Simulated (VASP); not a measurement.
# AcN (Pm-3m) in VASP: a series of runs, part 2 of 2

VASP 6.6.1. Earlier steps stand in the parts before.

## 3. Single point, PBEsol

INCAR reads:

```
ALGO = Normal ; EDIFF = 1E-6
ENCUT = 600 ; GGA = PS
GGA_COMPAT = False ; ISIF = 2
ISMEAR = 0 ; LASPH = True
LCHARG = True ; LELF = True
LMAXMIX = 6 ; LREAL = False
LVHAR = True ; LWAVE = False
NBANDS = 15 ; NELM = 200
PREC = Accurate ; SIGMA = 0.05
```

KPOINTS reads:

```
k-points
0
Gamma
  10 10 10
```

POSCAR reads:

```
AcN
1.0
    3.2511674912      0.0000000000      0.0000000000
    0.0000000000      3.2511674912      0.0000000000
    0.0000000000      0.0000000000      3.2511674912
Ac N
1 1
Direct
    0.0000000000      0.0000000000      0.0000000000
    0.5000000000      0.5000000000      0.5000000000
```

Potentials or basis: VASP PAW PBE potentials, release 64 (Ac, N).

The run is started by

```sh
$ cat potpaw_PBE.64/Ac/POTCAR potpaw_PBE.64/N/POTCAR > POTCAR
$ mpirun -np 1 vasp_std > vasp.out
```

OUTCAR:

```text
EDIFF = 1E-6
   ENCUT = 600
   GGA = PS
   ISIF = 2
   ISMEAR = 0
   LASPH = True
   LREAL = False
   NELM = 200
   PREC = Accurate

 ion  position               nearest neighbor table
   1  0.000  0.000  0.000-
   2  0.500  0.500  0.500-

  LATTYP: Found a simple cubic cell.
 ALAT       =     3.2511674912

  Lattice vectors:

 A1 = (   3.2511674912,   0.0000000000,   0.0000000000)
 A2 = (   0.0000000000,   3.2511674912,   0.0000000000)
 A3 = (   0.0000000000,   0.0000000000,   3.2511674912)

Analysis of symmetry for initial positions (statically):
=====================================================================
 Subroutine PRICEL returns:
 Original cell was already a primitive cell.

 Routine SETGRP: Setting up the symmetry group for a
 simple cubic supercell.

 Subroutine GETGRP returns: Found 48 space group operations
 (whereof 48 operations were pure point group operations)
 out of a pool of 48 trial point group operations.

The static configuration has the point symmetry O_h .

Analysis of symmetry for dynamics (positions and initial velocities):
=====================================================================
 Subroutine PRICEL returns:
 Original cell was already a primitive cell.

 Routine SETGRP: Setting up the symmetry group for a
 simple cubic supercell.

 Subroutine GETGRP returns: Found 48 space group operations
 (whereof 48 operations were pure point group operations)
 out of a pool of 48 trial point group operations.

The dynamic configuration has the point symmetry O_h .

 Subroutine INISYM returns: Found 48 space group operations
 (whereof 48 operations are pure point group operations),
 and found     1 'primitive' translations

----------------------------------------------------------------------------------------

                                     Primitive cell

  volume of cell :      34.3651
[... 117 lines left out ...]
   IVDW    =     0    specifies the selected vdW correction
   LEPSILON=     F    determine dielectric tensor
   LRPA    =     F    only Hartree local field effects (RPA)
 non-spin polarized calculation
 Gauss-broadening in eV      SIGMA  =   0.05
  energy-cutoff  :      600.00
  volume of cell :       34.37
 maximum number of plane-waves:      1189
 NGX is ok and might be reduce to    28
   NGX = 13   NGY = 13   NGZ = 13

 number of electron      16.0000002 magnetization

 Free energy of the ion-electron system (eV)
  ---------------------------------------------------
  ext. energy  EPLUGINS =         0.00000000
  ---------------------------------------------------
  free energy    TOTEN  =       -14.38236988 eV

  energy without entropy =      -14.38173468  energy(sigma->0) =      -14.38205228

 E-fermi :   8.6825     XC(G=0): -11.9455

 val. band max:        8.6610960190   @ k =   0.1000   0.1000   0.0000
 cond. band min:       8.6975866322   @ k =   0.1000   0.1000   0.0000
 fundamental gap:      0.0364906131
 Fermi energy:         8.6824571852

 k-point     1 :       0.0000    0.0000    0.0000
  band No.  band energies     occupation
      1     -25.9798      2.00000
      2      -4.3118      2.00000
      3      -4.3118      2.00000
      4      -4.3118      2.00000
      5      -3.8429      2.00000
      6       8.1844      2.00000
      7       8.1844      2.00000
      8       8.8659      0.00000
      9       8.8659      0.00000
     10       8.8659      0.00000
     11      12.9109      0.00000
     12      14.4880      0.00000
     13      14.4880      0.00000
     14      14.4880      0.00000
[... 401 lines left out ...]
      2      -7.2915      2.00000
      3      -4.5833      2.00000
      4      -4.3389      2.00000
      5      -1.7843      2.00000
      6       6.1984      2.00000
      7       7.5986      2.00000
      8       8.2892      2.00000
      9       9.6718      0.00000
     10      12.0569      0.00000
     11      13.4120      0.00000
     12      13.8741      0.00000
     13      14.7962      0.00000
     14      15.1190      0.00000
     15      16.0717      0.00000

 [... further k-points ...]

------------------------ aborting loop because EDIFF is reached ----------------------------------------

  FORCE on cell =-STRESS in cart. coord.  units (eV):
  Direction    XX          YY          ZZ          XY          YZ          ZX
  --------------------------------------------------------------------------------------
  -------------------------------------------------------------------------------------
  Total        0.0074918      0.0074918      0.0074918      0.0000000     -0.0000000     -0.0000000
  in kB        0.3492858      0.3492858      0.3492858      0.0000000     -0.0000000     -0.0000000
  external PRESSURE =       0.3492858 kB  Pullay stress =       0.0000000 kB

 VOLUME and BASIS-vectors are now :
 -----------------------------------------------------------------------------
  energy-cutoff  :      600.00
  volume of cell :       34.37
      direct lattice vectors                 reciprocal lattice vectors
     3.251167491  0.000000000  0.000000000     0.307581816  0.000000000  0.000000000
     0.000000000  3.251167491  0.000000000     0.000000000  0.307581816  0.000000000
     0.000000000  0.000000000  3.251167491     0.000000000  0.000000000  0.307581816

 POSITION                                       TOTAL-FORCE (eV/Angst)
 -----------------------------------------------------------------------------------
      0.00000      0.00000      0.00000         0.000000      0.000000      0.000000
      1.62558      1.62558      1.62558         0.000000      0.000000      0.000000
 -----------------------------------------------------------------------------------
    total drift:                                0.000000      0.000000      0.000000

  FREE ENERGIE OF THE ION-ELECTRON SYSTEM (eV)
  ---------------------------------------------------
  free  energy   TOTEN  =       -14.3823698762 eV

  energy  without entropy=      -14.3817346767  energy(sigma->0) =      -14.38205228
```

It took 21 s on 1 thread of AMD EPYC 9R45 (Zen 5), shared host; peak memory 0.17 GiB.

What came out:

- Free energy: -14.3824 eV
- Pressure: 0.0 GPa
- Band gap on the k mesh: zero (bands 8 and 9 overlap by 0.36 eV)

Levels at points of the mesh, in eV from the Fermi level:
| k point | band 5 | band 6 | band 7 | band 8 | band 9 | band 10 | band 11 | band 12 |
| --- | --- | --- | --- | --- | --- | --- | --- | --- |
| (0.00, 0.00, 0.00) | -12.53 | -0.50 | -0.50 | 0.18 | 0.18 | 0.18 | 4.23 | 5.81 |
| (0.50, 0.00, 0.00) | -10.12 | -3.81 | -1.11 | -1.11 | 0.76 | 3.49 | 5.23 | 6.19 |
| (0.50, 0.50, 0.00) | -12.10 | -0.92 | -0.92 | -0.42 | 1.42 | 2.86 | 5.35 | 5.35 |
| (0.50, 0.50, 0.50) | -11.48 | -4.28 | -4.28 | -4.28 | 6.42 | 6.42 | 6.42 | 7.20 |

Caveat: the PAW data sets were made with another functional, which shifts forces and pressure a little; spin-orbit coupling is left out, which moves the levels of the heavy elements.

## 4. Single point, PBEsol

INCAR reads:

```
SYSTEM = AcN
ALGO = Normal
EDIFF = 1E-6
ENCUT = 600
GGA = PS
GGA_COMPAT = .FALSE.
ISIF = 2
ISMEAR = 1
LASPH = .TRUE.
LCHARG = .FALSE.
LMAXMIX = 6
LREAL = .FALSE.
LWAVE = .FALSE.
NBANDS = 15
NELM = 200
PREC = Accurate
SIGMA = 0.01
```

KPOINTS reads:

```
k-points
0
G
  10 10 10
  0 0 0
```

POSCAR is that of step 3.

Potentials or basis: VASP PAW PBE potentials, release 64 (Ac, N).

The run is started by

```sh
$ cat potpaw_PBE.64/Ac/POTCAR potpaw_PBE.64/N/POTCAR > POTCAR
$ mpirun -np 1 vasp_std > vasp.out
```

OUTCAR:

```text
SYSTEM = AcN
   EDIFF = 1E-6
   ENCUT = 600
   GGA = PS
   ISIF = 2
   ISMEAR = 1
   LASPH = .TRUE.
   LREAL = .FALSE.
   NELM = 200
   PREC = Accurate

 ion  position               nearest neighbor table
   1  0.000  0.000  0.000-
   2  0.500  0.500  0.500-

  LATTYP: Found a simple cubic cell.
 ALAT       =     3.2511674912

  Lattice vectors:

 A1 = (   3.2511674912,   0.0000000000,   0.0000000000)
[... 616 lines left out ...]

 [... further k-points ...]

------------------------ aborting loop because EDIFF is reached ----------------------------------------

  FORCE on cell =-STRESS in cart. coord.  units (eV):
  Direction    XX          YY          ZZ          XY          YZ          ZX
  --------------------------------------------------------------------------------------
  -------------------------------------------------------------------------------------
  Total        0.0127237      0.0127237      0.0127237      0.0000000     -0.0000000      0.0000000
  in kB        0.5932048      0.5932048      0.5932048      0.0000000     -0.0000000      0.0000000
  external PRESSURE =       0.5932048 kB  Pullay stress =       0.0000000 kB

 VOLUME and BASIS-vectors are now :
 -----------------------------------------------------------------------------
  energy-cutoff  :      600.00
  volume of cell :       34.37
      direct lattice vectors                 reciprocal lattice vectors
     3.251167491  0.000000000  0.000000000     0.307581816  0.000000000  0.000000000
     0.000000000  3.251167491  0.000000000     0.000000000  0.307581816  0.000000000
     0.000000000  0.000000000  3.251167491     0.000000000  0.000000000  0.307581816

 POSITION                                       TOTAL-FORCE (eV/Angst)
 -----------------------------------------------------------------------------------
      0.00000      0.00000      0.00000         0.000000      0.000000      0.000000
      1.62558      1.62558      1.62558         0.000000      0.000000      0.000000
 -----------------------------------------------------------------------------------
    total drift:                                0.000000      0.000000      0.000000

  FREE ENERGIE OF THE ION-ELECTRON SYSTEM (eV)
  ---------------------------------------------------
  free  energy   TOTEN  =       -14.3819916517 eV

  energy  without entropy=      -14.3819855107  energy(sigma->0) =      -14.38198960
```

It took 18 s on 1 thread of AMD EPYC 9R45 (Zen 5), shared host; peak memory 0.17 GiB.

Results:

- Free energy: -14.3820 eV
- Pressure: 0.1 GPa
- Band gap on the k mesh: zero (bands 8 and 9 overlap by 0.37 eV)

Caveat: the PAW data sets were made with another functional, which shifts forces and pressure a little; spin-orbit coupling is left out, which moves the levels of the heavy elements.

The gap in the log of VASP goes by the Fermi energy; the results here count the filled bands.